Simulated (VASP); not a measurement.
OSZICAR of a VASP run on Na$_{2}$S (antifluorite):

File OSZICAR:
```
       N       E                     dE             d eps       ncg     rms          rms(c)
DAV:   1     0.139888913129E+03    0.13989E+03   -0.10465E+04   448   0.144E+03
DAV:   2     0.105438891259E+01   -0.13883E+03   -0.13631E+03   466   0.349E+02
DAV:   3    -0.106934226767E+02   -0.11748E+02   -0.11691E+02   580   0.101E+02
DAV:   4    -0.109308898957E+02   -0.23747E+00   -0.23723E+00   514   0.148E+01
DAV:   5    -0.109363151598E+02   -0.54253E-02   -0.54248E-02   600   0.224E+00    0.359E+00
DAV:   6    -0.100839990262E+02    0.85232E+00   -0.19566E+00   490   0.640E+00    0.282E+00
DAV:   7    -0.100310144077E+02    0.52985E-01   -0.21950E-01   502   0.235E+00    0.188E+00
DAV:   8    -0.100373874735E+02   -0.63731E-02   -0.17974E-02   490   0.128E+00    0.608E-01
DAV:   9    -0.100373080489E+02    0.79425E-04   -0.32155E-04   562   0.155E-01    0.525E-01
DAV:  10    -0.100391819144E+02   -0.18739E-02   -0.69574E-03   454   0.511E-01    0.320E-01
DAV:  11    -0.100390525452E+02    0.12937E-03   -0.18923E-04   562   0.113E-01    0.201E-01
DAV:  12    -0.100390394969E+02    0.13048E-04   -0.10764E-04   462   0.818E-02    0.307E-02
DAV:  13    -0.100390368676E+02    0.26293E-05   -0.72425E-05   492   0.593E-02    0.251E-02
DAV:  14    -0.100390366788E+02    0.18877E-06   -0.22315E-06   514   0.124E-02    0.107E-02
DAV:  15    -0.100390366338E+02    0.44949E-07   -0.19664E-06   466   0.719E-03    0.756E-03
DAV:  16    -0.100390365831E+02    0.50779E-07   -0.18228E-07   444   0.229E-03
   1 F= -.10039037E+02 E0= -.10039037E+02  d E =-.541923E-11
```

Task: Which electronic solver shows in the log?

Result: It is blocked Davidson (ALGO = Normal, or the opening steps of other solvers). The INCAR had ALGO = Normal.

Task: Can the final energy be trusted as converged?

Result: The calculation finished and met its thresholds. It stopped with EDIFF = 1E-7, NELM = 100 (PW91 GGA, plane waves, VASP's PBE PAW potentials (set 64)).

The compound is Na2S in the antifluorite structure. This cell is one point of a volume scan, at 1.06 of the reference volume.
